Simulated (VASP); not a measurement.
All values below come from rev-vdW-DF2, VASP's PBE PAW potentials (set 64) (plane waves; VASP 6.6.1).

A VASP calculation is set up with these files.

File POSCAR:
```
MoSe2
1.0
  1.6512212943  -2.8599996025   0.0000000000
  1.6512212943   2.8599996025   0.0000000000
  0.0000000000   0.0000000000  13.0033492661
Mo Se
2 4
Direct
  0.3333330000   0.6666670000   0.2500000000
  0.6666670000   0.3333330000   0.7500000000
  0.3333330000   0.6666670000   0.8790436878
  0.6666670000   0.3333330000   0.3790436878
  0.6666670000   0.3333330000   0.1209563122
  0.3333330000   0.6666670000   0.6209563122
```

INCAR:
```
! general
SYSTEM  =MoSe2
PREC    =Accurate
ENCUT   =520
LREAL   =.FALSE.
LASPH   =.TRUE.
ICHARG  =11

! electronic loop
EDIFF   =1E-7
NELM    =100
ALGO    =Normal
LMAXMIX =4

! smearing
ISMEAR  =0
SIGMA   =0.05

! functional
GGA     =MK
LUSE_VDW=.TRUE.
AGGAC   =0.0
PARAM1  =0.1234568
PARAM2  =0.7114
ZAB_VDW =-1.8867

! output
LWAVE   =.FALSE.
LCHARG  =.FALSE.
LORBIT  =11
```

**KPOINTS**
```
k-points along high-symmetry lines
10
Line-mode
Reciprocal
  0.000000   0.000000   0.000000 ! GAMMA
 -0.000000   0.500000   0.000000 ! M

 -0.000000   0.500000   0.000000 ! M
 -0.333333   0.666667   0.000000 ! K

 -0.333333   0.666667   0.000000 ! K
  0.000000   0.000000   0.000000 ! GAMMA

  0.000000   0.000000   0.000000 ! GAMMA
  0.000000   0.000000   0.500000 ! A

  0.000000   0.000000   0.500000 ! A
 -0.000000   0.500000   0.500000 ! L

 -0.000000   0.500000   0.500000 ! L
 -0.333333   0.666667   0.500000 ! H

 -0.333333   0.666667   0.500000 ! H
  0.000000   0.000000   0.500000 ! A

 -0.000000   0.500000   0.500000 ! L
 -0.000000   0.500000   0.000000 ! M

 -0.333333   0.666667   0.500000 ! H
 -0.333333   0.666667   0.000000 ! K
```

POTCAR, in this order: Mo_sv Se (PBE.64 set). Program: vasp_std. Read from the step before: CHGCAR.

The resulting files:

**OSZICAR**
```
       N       E                     dE             d eps       ncg     rms          rms(c)
DAV:   1     0.450781741455E+03    0.45078E+03   -0.29339E+04  6388   0.156E+03
DAV:   2    -0.350970263636E+01   -0.45429E+03   -0.44397E+03  6917   0.382E+02
DAV:   3    -0.278228547175E+02   -0.24313E+02   -0.23890E+02  7207   0.735E+01
DAV:   4    -0.283904076501E+02   -0.56755E+00   -0.56572E+00  6864   0.105E+01
DAV:   5    -0.284064972263E+02   -0.16090E-01   -0.16082E-01  7563   0.151E+00
DAV:   6    -0.284067810084E+02   -0.28378E-03   -0.28365E-03  6922   0.194E-01
DAV:   7    -0.284067911852E+02   -0.10177E-04   -0.10176E-04  7623   0.267E-02
DAV:   8    -0.284067913872E+02   -0.20196E-06   -0.20190E-06  5991   0.378E-03
DAV:   9    -0.284067913957E+02   -0.85456E-08   -0.85337E-08  4688   0.754E-04
   1 F= -.28406791E+02 E0= -.28406791E+02  d E =-.174612E-20
```

OUTCAR:
```
 val. band max:        6.1482024670   @ k =  -0.0000   0.0000   0.0000

 cond. band min:       6.9467553232   @ k =  -0.1852   0.3704   0.0000



 k-point     1 :       0.0000    0.0000    0.0000
  band No.  band energies     occupation
      1     -54.9890      2.00000
      2     -54.9890      2.00000
      3     -29.1650      2.00000
      4     -29.1649      2.00000
      5     -28.9843      2.00000
      6     -28.9842      2.00000
      7     -28.9842      2.00000
      8     -28.9842      2.00000
      9      -8.5709      2.00000
     10      -8.2809      2.00000
     11      -7.6684      2.00000
     12      -7.2406      2.00000
     13      -0.1907      2.00000
     14       0.9451      2.00000
     15       2.8002      2.00000
     16       3.6981      2.00000
     17       3.6981      2.00000
     18       3.7142      2.00000
     19       3.7142      2.00000
     20       4.6637      2.00000
     21       4.6638      2.00000
     22       4.7112      2.00000
     23       4.7112      2.00000
     24       5.0776      2.00000
     25       5.3752      2.00000
     26       6.1482      2.00000
     27       8.6095      0.00000
     28       8.6099      0.00000
     29       8.6787      0.00000
     30       8.6835      0.00000
     31       8.7569      0.00000

 k-point     2 :       0.0000    0.0556    0.0000
  band No.  band energies     occupation
      1     -54.9883      2.00000
      2     -54.9883      2.00000
      3     -29.1634      2.00000
      4     -29.1634      2.00000
      5     -28.9920      2.00000
      6     -28.9920      2.00000
      7     -28.9860      2.00000
      8     -28.9860      2.00000
      9      -8.5284      2.00000
     10      -8.2394      2.00000
     11      -7.6427      2.00000
     12      -7.2195      2.00000
     13      -0.1374      2.00000
     14       0.9978      2.00000
     15       2.7507      2.00000
     16       3.5828      2.00000
     17       3.6043      2.00000
     18       3.7391      2.00000
...
```

The density is held fixed in this step, so its total energy and stress have no physical meaning.

The compound is MoSe2 in the 2H layered structure. It was relaxed first.
